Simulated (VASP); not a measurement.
# Si in VASP: notebook

Runs on Si. Level: PBE. Tasks: single point.

Everything below comes from runs of VASP 6.6.1. Logs are shortened: lines on timing, memory, paths and dates and some standing lists are left out, and cuts for length are marked.

### 1 The cell of the first run

It takes space group R-3m (No. 166, trigonal). The conventional cell has a = 3.859 Å, b = 3.859 Å, c = 38.040 Å, α = 90.00°, β = 90.00°, γ = 120.00°. Within 3.1 Å of Si (site symmetry 3m) lie 4 Si at 2.36 to 2.37 Å. Within 3.1 Å of Si (site symmetry 3m) lie 4 Si at 2.37 Å. Within 3.1 Å of Si (site symmetry 3m) lie 4 Si at 2.37 to 2.38 Å. Within 3.1 Å of Si (site symmetry 3m) lie 4 Si at 2.37 to 2.38 Å.

The cell was built from a structure type or drawn by symmetry, and may not be a known phase.

### 2 Single point, PBE

File INCAR:

```
SYSTEM = Si
PREC     = Accurate       ! precision mode
ENCUT    = 520            ! plane-wave cutoff, eV
EDIFF    = 1E-7           ! SCF threshold, eV
ISMEAR   = 0              ! smearing method
SIGMA    = 0.1            ! smearing width, eV
LREAL    = .False.        ! projectors in reciprocal space
LASPH    = .True.         ! aspherical terms in the spheres
NELM     = 60             ! most SCF steps
ALGO     = Normal         ! electronic algorithm
ISIF     = 2              ! what is computed and relaxed
LWAVE    = .False.        ! write WAVECAR
LCHARG   = .False.        ! write CHGCAR
GGA      = PE             ! functional
NBANDS   = 26             ! bands
```

File KPOINTS:

```
Automatic mesh
0
Gamma
  6 6 6
  0 0 0
```

File POSCAR:

```
Si
1.0
    1.9296097000      1.1140607000     12.6798685000
   -1.9296097000      1.1140607000     12.6798685000
    0.0000000000     -2.2281213000     12.6798685000
Si
8
Direct
    0.8229280000      0.8229280000      0.8229280000
    0.2392800000      0.2392800000      0.2392800000
    0.6561830000      0.6561830000      0.6561830000
    0.4064800000      0.4064800000      0.4064800000
    0.5935200000      0.5935200000      0.5935200000
    0.3438170000      0.3438170000      0.3438170000
    0.7607200000      0.7607200000      0.7607200000
    0.1770720000      0.1770720000      0.1770720000
```

Potentials or basis: VASP PAW PBE potentials, release 64 (Si).

Run with:

```
$ cat potpaw_PBE.64/Si/POTCAR > POTCAR
$ mpirun -np 1 vasp_std > vasp.out
```

OUTCAR:

```text
SYSTEM = Si
   PREC = Accurate
   ENCUT = 520
   EDIFF = 1E-7
   ISMEAR = 0
   LREAL = .False.
   LASPH = .True.
   NELM = 60
   ISIF = 2
   GGA = PE

 ion  position               nearest neighbor table
   1  0.823  0.823  0.823-   8 2.36   8 2.36   8 2.36   7 2.37
   2  0.239  0.239  0.239-   5 2.37   5 2.37   5 2.37   8 2.37
   3  0.656  0.656  0.656-   6 2.37   6 2.37   6 2.37   5 2.38
   4  0.406  0.406  0.406-   7 2.37   7 2.37   7 2.37   6 2.38
   5  0.594  0.594  0.594-   2 2.37   2 2.37   2 2.37   3 2.38
   6  0.344  0.344  0.344-   3 2.37   3 2.37   3 2.37   4 2.38
   7  0.761  0.761  0.761-   4 2.37   4 2.37   4 2.37   1 2.37
   8  0.177  0.177  0.177-   1 2.36   1 2.36   1 2.36   2 2.37

  LATTYP: Found a trigonal (rhomboedric) cell.
 ALAT       =    12.8741442440
 COS(alpha) =     0.9550704370

  Lattice vectors:

 A1 = (   1.9296097000,   1.1140607000,  12.6798685000)
 A2 = (  -1.9296097000,   1.1140607000,  12.6798685000)
 A3 = (   0.0000000000,  -2.2281213000,  12.6798685000)

Analysis of symmetry for initial positions (statically):
=====================================================================
 Subroutine PRICEL returns:
 Original cell was already a primitive cell.

 Routine SETGRP: Setting up the symmetry group for a
 trigonal (rhombohedral) supercell.

 Subroutine GETGRP returns: Found 12 space group operations
 (whereof 12 operations were pure point group operations)
 out of a pool of 12 trial point group operations.

The static configuration has the point symmetry D_3d.

Analysis of symmetry for dynamics (positions and initial velocities):
=====================================================================
 Subroutine PRICEL returns:
 Original cell was already a primitive cell.

 Routine SETGRP: Setting up the symmetry group for a
 trigonal (rhombohedral) supercell.

 Subroutine GETGRP returns: Found 12 space group operations
 (whereof 12 operations were pure point group operations)
 out of a pool of 12 trial point group operations.

The dynamic configuration has the point symmetry D_3d.

 Subroutine INISYM returns: Found 12 space group operations
 (whereof 12 operations are pure point group operations),
 and found     1 'primitive' translations

----------------------------------------------------------------------------------------
[... 108 lines left out ...]
   NSW    =      0    number of steps for IOM
   IBRION =     -1    ionic relax: 0-MD 1-quasi-New 2-CG
   NFREE  =      0    steps in history (QN), initial steepest desc. (CG)
   ISIF   =      2    stress and relaxation
   ISYM   =      2    0-nonsym 1-usesym 2-fastsym
   POTIM  = 0.5000    time-step for ionic-motion
   TEBEG  =    0.0;   TEEND  =   0.0 temperature during run
   PSTRESS=    0.0 pullay stress
   NELECT =      32.0000    total number of electrons
   NUPDOWN=      -1.0000    fix difference up-down
   EMIN   =  10.00;   EMAX   =-10.00  energy-range for DOS
   EFERMI =   0.00;   METHOD = LEGACY
   ISMEAR =     0;   SIGMA  =   0.10  broadening in eV -4-tet -1-fermi 0-gaus
   EFERMI_NEDOS =   21; number of points for ismear=-14 and -15
   IALGO  =     38    algorithm
   IMIX   =      4    mixing-type and parameters
     AMIX     =   0.40;   BMIX     =  1.00
     AMIX_MAG =   1.60;   BMIX_MAG =  1.00
  volume/ion in A,a.u.               =      20.44       137.96
  Fermi-wavevector in a.u.,A,eV,Ry     =   0.950408  1.796011 12.289806  0.903275
  Thomas-Fermi vector in A             =   2.078782
   LORBIT       =      0    0 simple, 1 ext, 2 COOP (PROOUT), +10 PAW based schemes
   GGA     = PE    functional components
   LHFCALC =     F    Hartree Fock is set to
   AEXX    =    0.0000 exact exchange contribution
   IVDW    =     0    specifies the selected vdW correction
   LEPSILON=     F    determine dielectric tensor
   LRPA    =     F    only Hartree local field effects (RPA)
 non-spin polarized calculation
 Gauss-broadening in eV      SIGMA  =   0.10
  energy-cutoff  :      520.00
  volume of cell :      163.55
 maximum number of plane-waves:      4442
   NGX = 47   NGY = 47   NGZ = 47

 number of electron      32.0000000 magnetization

 Free energy of the ion-electron system (eV)
  ---------------------------------------------------
  ext. energy  EPLUGINS =         0.00000000
  ---------------------------------------------------
  free energy    TOTEN  =       -43.31362031 eV

  energy without entropy =      -43.31361972  energy(sigma->0) =      -43.31362001

 E-fermi :   6.0209     XC(G=0):  -9.3231

 val. band max:        5.7439144791   @ k =   0.0000   0.0000   0.0000
 cond. band min:       6.3092744098   @ k =   0.5000   0.5000  -0.0000
 fundamental gap:      0.5653599307
 Fermi energy:         6.0209076991

 k-point     1 :       0.0000    0.0000    0.0000
  band No.  band energies     occupation
      1      -6.2036      2.00000
      2      -5.4226      2.00000
      3      -5.4222      2.00000
      4      -3.9420      2.00000
      5      -1.2550      2.00000
      6       1.7048      2.00000
[... 685 lines left out ...]
     25       9.9984      0.00000
     26      10.1514      0.00000

 [... further k-points ...]

------------------------ aborting loop because EDIFF is reached ----------------------------------------

  FORCE on cell =-STRESS in cart. coord.  units (eV):
  Direction    XX          YY          ZZ          XY          YZ          ZX
  --------------------------------------------------------------------------------------
  -------------------------------------------------------------------------------------
  Total        0.0428399      0.0428399     -0.2007600      0.0000000     -0.0000000      0.0000000
  in kB        0.4196765      0.4196765     -1.9667242      0.0000000     -0.0000000      0.0000000
  external PRESSURE =      -0.3757904 kB  Pullay stress =       0.0000000 kB

 VOLUME and BASIS-vectors are now :
 -----------------------------------------------------------------------------
  energy-cutoff  :      520.00
  volume of cell :      163.55
      direct lattice vectors                 reciprocal lattice vectors
     1.929609700  1.114060700 12.679868500     0.259119759  0.149602864  0.026288390
    -1.929609700  1.114060700 12.679868500    -0.259119759  0.149602864  0.026288390
     0.000000000 -2.228121300 12.679868500     0.000000000 -0.299205728  0.026288391

 POSITION                                       TOTAL-FORCE (eV/Angst)
 -----------------------------------------------------------------------------------
      0.00000      0.00000     31.30386         0.000000      0.000000      0.008475
      0.00000      0.00000      9.10212         0.000000      0.000000      0.007380
      0.00000      0.00000     24.96094         0.000000      0.000000      0.006935
      0.00000      0.00000     15.46234         0.000000      0.000000      0.007458
      0.00000      0.00000     22.57727         0.000000     -0.000000     -0.007458
      0.00000      0.00000     13.07866         0.000000     -0.000000     -0.006935
      0.00000      0.00000     28.93749         0.000000     -0.000000     -0.007380
      0.00000      0.00000      6.73575         0.000000     -0.000000     -0.008475
 -----------------------------------------------------------------------------------
    total drift:                               -0.000000     -0.000000      0.000000

  FREE ENERGIE OF THE ION-ELECTRON SYSTEM (eV)
  ---------------------------------------------------
  free  energy   TOTEN  =       -43.3136203105 eV

  energy  without entropy=      -43.3136197182  energy(sigma->0) =      -43.31362001
```

OSZICAR:

```text
N       E                     dE             d eps       ncg     rms          rms(c)
DAV:   1     0.666167226472E+02    0.66617E+02   -0.11948E+04  1664   0.101E+03
DAV:   2    -0.384794447622E+02   -0.10510E+03   -0.97232E+02  2116   0.149E+02
DAV:   3    -0.439042904212E+02   -0.54248E+01   -0.53387E+01  2170   0.307E+01
DAV:   4    -0.439953790111E+02   -0.91089E-01   -0.90831E-01  2078   0.499E+00
DAV:   5    -0.439974581500E+02   -0.20791E-02   -0.20777E-02  2164   0.712E-01    0.952E+00
DAV:   6    -0.435262347232E+02    0.47122E+00   -0.22074E-01  1976   0.179E+00    0.581E+00
DAV:   7    -0.433085005400E+02    0.21773E+00   -0.48815E-01  1870   0.278E+00    0.339E-01
DAV:   8    -0.433122510847E+02   -0.37505E-02   -0.30774E-02  2050   0.743E-01    0.142E-01
DAV:   9    -0.433132967725E+02   -0.10457E-02   -0.13837E-03  2146   0.186E-01    0.109E-01
DAV:  10    -0.433135820136E+02   -0.28524E-03   -0.28311E-04  1962   0.727E-02    0.216E-02
DAV:  11    -0.433136178854E+02   -0.35872E-04   -0.47111E-05  2042   0.336E-02    0.690E-03
DAV:  12    -0.433136202760E+02   -0.23906E-05   -0.31820E-06  2178   0.825E-03    0.259E-03
DAV:  13    -0.433136201670E+02    0.10895E-06   -0.65453E-07  1904   0.353E-03    0.161E-03
DAV:  14    -0.433136203032E+02   -0.13612E-06   -0.43310E-08  1460   0.110E-03    0.103E-03
DAV:  15    -0.433136203105E+02   -0.73128E-08   -0.65024E-08  1360   0.125E-03
   1 F= -.43313620E+02 E0= -.43313620E+02  d E =-.592278E-06
```

stdout:

```text
POSCAR found type information on POSCAR Si
 POSCAR found :  1 types and       8 ions
 scaLAPACK will be used
 LDA part: xc-table for (Slater+PW92), standard interpolation
 POSCAR, INCAR and KPOINTS ok, starting setup
 FFT: planning ... GRIDC
 FFT: planning ... GRID_SOFT
 FFT: planning ... GRID
 WAVECAR not read
 entering main loop
```

Run time: 18 min. Hardware: 1 thread of Intel Xeon 6975P-C (Granite Rapids), shared host; peak memory 1.3 GiB.

What came out:

| Property | Result |
| --- | --- |
| Free energy | -43.3136 eV |
| Pressure | 0.0 GPa |
| Largest force | 0.008 eV/Å |
| Band gap on the k mesh | 0.57 eV (least direct gap 1.20 eV) |

Forces on the atoms (eV/Å):
```
Si   0.000  0.000  0.008
Si   0.000  0.000  0.007
Si   0.000  0.000  0.007
Si   0.000  0.000  0.007
Si   0.000  0.000 -0.007
Si   0.000  0.000 -0.007
Si   0.000  0.000 -0.007
Si   0.000  0.000 -0.008
```

Stress tensor (GPa, compression positive):
```
 0.04  0.00  0.00
 0.00  0.04  0.00
 0.00  0.00 -0.20
```

Levels at points of the mesh, in eV from the valence-band top:
| k point | band 13 | band 14 | band 15 | band 16 | band 17 | band 18 | band 19 | band 20 |
| --- | --- | --- | --- | --- | --- | --- | --- | --- |
| (0.00, 0.00, 0.00) | -0.83 | -0.17 | 0.00 | 0.00 | 1.20 | 1.86 | 1.87 | 2.25 |
| (0.50, 0.00, 0.00) | -2.34 | -1.71 | -1.65 | -1.65 | 0.70 | 0.80 | 0.98 | 1.19 |
| (0.50, 0.50, 0.00) | -2.27 | -2.27 | -2.10 | -1.30 | 0.57 | 1.33 | 1.39 | 1.70 |
| (0.50, 0.50, 0.50) | -0.38 | -0.38 | -0.24 | -0.24 | 1.27 | 1.51 | 2.33 | 2.48 |

### 3 Single point, PBE

File INCAR:

```
  PREC = Accurate
  ENCUT = 520
  EDIFF = 1E-6
  ISMEAR = 0
  SIGMA = 0.1
  LREAL = False
  LASPH = True
  NELM = 100
  ALGO = Normal
  ISIF = 2
  LWAVE = False
  LCHARG = False
  GGA = PE
  NBANDS = 26
```

File KPOINTS:

```
Automatic mesh
0
Gamma
  6 6 6
```

File POSCAR:

```
Si
1.0
   -1.9296096887      3.3421820196     -0.0000000044
   -3.8592193774      0.0000000000      0.0000000000
   -1.9296096887      1.1140606899     12.6798684985
Si
8
Direct
    0.1770720000      0.1770720000      0.4687840000
    0.7607200000      0.7607200000      0.7178400000
    0.3438170000      0.3438170000      0.9685490000
    0.5935200000      0.5935200000      0.2194400000
    0.4064800000      0.4064800000      0.7805600000
    0.6561830000      0.6561830000      0.0314510000
    0.2392800000      0.2392800000      0.2821600000
    0.8229280000      0.8229280000      0.5312160000
```

Potentials or basis: VASP PAW PBE potentials, release 64 (Si).

Run with:

```
$ cat potpaw_PBE.64/Si/POTCAR > POTCAR
$ mpirun -np 1 vasp_std > vasp.out
```

Wall time 67 s (1 thread of Intel Xeon 6975P-C (Granite Rapids), shared host); peak memory 0.31 GiB.

It converged, with:

| Quantity | Value |
| --- | --- |
| Free energy | -43.3136 eV |
| Pressure | 0.0 GPa |
| Largest force | 0.008 eV/Å |
| Band gap on the k mesh | 0.57 eV (least direct gap 1.20 eV) |

Forces on the atoms (eV/Å):
```
Si   0.000  0.000  0.008
Si   0.000  0.000  0.007
Si   0.000  0.000  0.007
Si   0.000  0.000  0.007
Si   0.000  0.000 -0.007
Si   0.000  0.000 -0.007
Si   0.000  0.000 -0.007
Si   0.000  0.000 -0.008
```

Stress tensor (GPa, compression positive):
```
 0.04  0.00  0.00
 0.00  0.04  0.00
 0.00  0.00 -0.20
```

Levels at points of the mesh, in eV from the valence-band top:
| k point | band 12 | band 13 | band 14 | band 15 | band 16 | band 17 | band 18 | band 19 | band 20 | band 21 |
| --- | --- | --- | --- | --- | --- | --- | --- | --- | --- | --- |
| (0.00, 0.00, 0.00) | -0.83 | -0.83 | -0.17 | 0.00 | 0.00 | 1.20 | 1.86 | 1.87 | 2.25 | 2.25 |
| (0.50, 0.00, 0.00) | -2.73 | -2.34 | -1.71 | -1.65 | -1.65 | 0.70 | 0.80 | 0.98 | 1.19 | 2.24 |
| (0.50, 0.50, 0.00) | -2.85 | -2.27 | -2.27 | -2.10 | -1.30 | 0.57 | 1.33 | 1.39 | 1.70 | 1.80 |
| (0.00, 0.00, 0.50) | -1.17 | -0.38 | -0.38 | -0.24 | -0.24 | 1.27 | 1.51 | 2.33 | 2.48 | 2.48 |

### 4 Single point, PBE

File INCAR:

```
SYSTEM = Si
ALGO = Normal ; EDIFF = 1E-6
ENCUT = 520 ; GGA = PE
ISIF = 2 ; ISMEAR = 0
LASPH = .TRUE. ; LCHARG = .FALSE.
LREAL = .FALSE. ; LWAVE = .FALSE.
NBANDS = 26 ; NELM = 100
PREC = Accurate ; SIGMA = 0.1
```

File KPOINTS:

```
k-points
0
G
  6 6 6
  0 0 0
```

File POSCAR:

```
Si
1.0
   -1.9291815779      3.3420864644     -0.0001797634
   -3.8583841318     -0.0000100512     -0.0003482994
   -1.9280352163      1.1140221275     12.6760347102
Si
8
Direct
    0.1766940338      0.1774513990      0.4688515694
    0.7604875351      0.7607797051      0.7177492286
    0.3444091904      0.3435687752      0.9685240153
    0.5935259286      0.5932992560      0.2195453549
    0.4062642996      0.4065277377      0.7804530498
    0.6567835663      0.6559391795      0.0314778427
    0.2392453469      0.2390801862      0.2822487074
    0.8225900992      0.8233537612      0.5311502319
```

Run with:

```
$ cat potpaw_PBE.64/Si/POTCAR > POTCAR
$ mpirun -np 1 vasp_std > vasp.out
```

Run time: 3.6 min. Hardware: 1 thread of Intel Xeon 6975P-C (Granite Rapids), shared host; peak memory 0.48 GiB.

Results (log left out):

- Free energy: -43.3136 eV
- Pressure: 0.0 GPa
- Largest force: 0.012 eV/Å
- Band gap on the k mesh: 0.56 eV (least direct gap 1.20 eV)

Forces in eV/Å, atoms in the order of the input:
```
Si   0.002  0.003  0.000
Si   0.001  0.001  0.012
Si   0.000 -0.002  0.006
Si   0.001  0.001 -0.001
Si  -0.002  0.000  0.001
Si   0.001 -0.001 -0.007
Si  -0.002 -0.001 -0.012
Si   0.000 -0.001 -0.001
```

Stress tensor (GPa, compression positive):
```
 0.10  0.00 -0.01
 0.00  0.07  0.00
-0.01  0.00 -0.14
```

Levels at points of the mesh, in eV from the valence-band top:
```csv
k point,band 13,band 14,band 15,band 16,band 17,band 18,band 19,band 20
"(0.00, 0.00, 0.00)",-0.83,-0.17,0.00,0.00,1.20,1.86,1.87,2.25
"(0.50, 0.00, 0.00)",-2.34,-1.71,-1.65,-1.65,0.70,0.80,0.98,1.19
"(0.00, 0.50, 0.00)",-2.33,-1.71,-1.65,-1.65,0.70,0.80,0.98,1.19
"(0.50, 0.50, 0.00)",-2.27,-2.27,-2.10,-1.30,0.56,1.33,1.39,1.70
"(0.00, 0.00, 0.50)",-0.38,-0.38,-0.25,-0.24,1.27,1.50,2.33,2.48
"(0.50, 0.00, 0.50)",-2.27,-2.27,-2.10,-1.30,0.57,1.34,1.39,1.71
"(0.00, 0.50, 0.50)",-2.27,-2.27,-2.10,-1.30,0.56,1.33,1.39,1.70
"(0.50, 0.50, 0.50)",-2.34,-1.70,-1.65,-1.65,0.70,0.80,0.98,1.19
```

A k mesh can miss the band edges.

### 5 Summary

| cell | gap on the mesh (eV) | pressure (GPa) | largest force (eV/Å) |
| --- | --- | --- | --- |
| a = 12.874 Å, angles 17.2°, 8 atoms | 0.57 | 0.0 | 0.01 |
| a = 3.859, b = 3.859, c = 12.874 Å, angles 81.4, 81.4, 60.0°, 8 atoms | 0.57 | 0.0 | 0.01 |
| a = 3.859, b = 3.858, c = 12.870 Å, angles 81.4, 81.4, 60.0°, 8 atoms | 0.56 | 0.0 | 0.01 |

Alike in all rows: task single point; level PBE; potentials or basis VASP PAW PBE potentials, release 64 (Si); no spin polarisation; k mesh 6 × 6 × 6; cutoff (eV) 520; smearing gaussian 0.1 eV.

Absolute energies hang on the potentials; compare differences alone.
